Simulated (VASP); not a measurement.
These are PBE GGA, VASP's PBE PAW potentials (set 64) (plane waves; VASP) values and carry that method's errors.

A VASP calculation is set up with these files.

### INCAR
```
! general
SYSTEM   =  ZrSe2
PREC     =  Accurate
ENCUT    =  400
LREAL    =  .False.
LASPH    =  .True.

! electronic loop
EDIFF    =  1E-6
NELM     =  100
ALGO     =  Normal
LMAXMIX  =  4

! smearing
ISMEAR   =  0
SIGMA    =  0.05

! functional
GGA      =  PE

! ions
IBRION   =  2
NSW      =  60
ISIF     =  3
EDIFFG   =  -0.01

! output
LWAVE    =  .False.
LCHARG   =  .False.
```

File KPOINTS:
```
kpoints
0
G
7 7 4
0 0 0
```

File POSCAR:
```
ZrSe2
1.0
  1.9009505806  -3.2925432215   0.0000000000
  1.9009505806   3.2925432215   0.0000000000
  0.0000000000   0.0000000000   6.6139232012
Zr Se
1 2
Direct
  0.0000000000   0.0000000000   0.0000000000
  0.3333330000   0.6666670000   0.2391158424
  0.6666670000   0.3333330000   0.7608841576
```

POTCAR, in this order: Zr_sv Se (PBE.64 set). Program: vasp_std.

Without a dispersion term in the relaxation, distances and binding between the weakly bound layers, chains or molecules are unreliable, and so is what depends on them.

### Question
Estimate the energy per atom (σ→0), volume per atom.

### Answer

| Item | Result |
|---|---|
| energy per atom (σ→0) | -6.531 eV/atom |
| volume per atom | 28.08 Å^3/atom |

**OSZICAR**
```
...
       N       E                     dE             d eps       ncg     rms          rms(c)
DAV:   1    -0.195938829348E+02   -0.64127E-03   -0.27914E-02   920   0.136E+00    0.180E-01
DAV:   2    -0.195933475085E+02    0.53543E-03   -0.23136E-03   976   0.397E-01    0.694E-02
DAV:   3    -0.195932363062E+02    0.11120E-03   -0.36578E-04  1328   0.123E-01    0.274E-02
DAV:   4    -0.195932376427E+02   -0.13365E-05   -0.40087E-05  1456   0.356E-02    0.195E-02
DAV:   5    -0.195932462775E+02   -0.86348E-05   -0.22759E-05  1544   0.260E-02    0.641E-03
DAV:   6    -0.195932470650E+02   -0.78747E-06   -0.19033E-06   744   0.101E-02
  14 F= -.19593247E+02 E0= -.19593247E+02  d E =-.840729E-04
```

The compound is ZrSe2 in the 1T layered structure. This run relaxes it. Symmetry was kept, so distortions that lower it aren't found. The start is the result of an earlier pass.
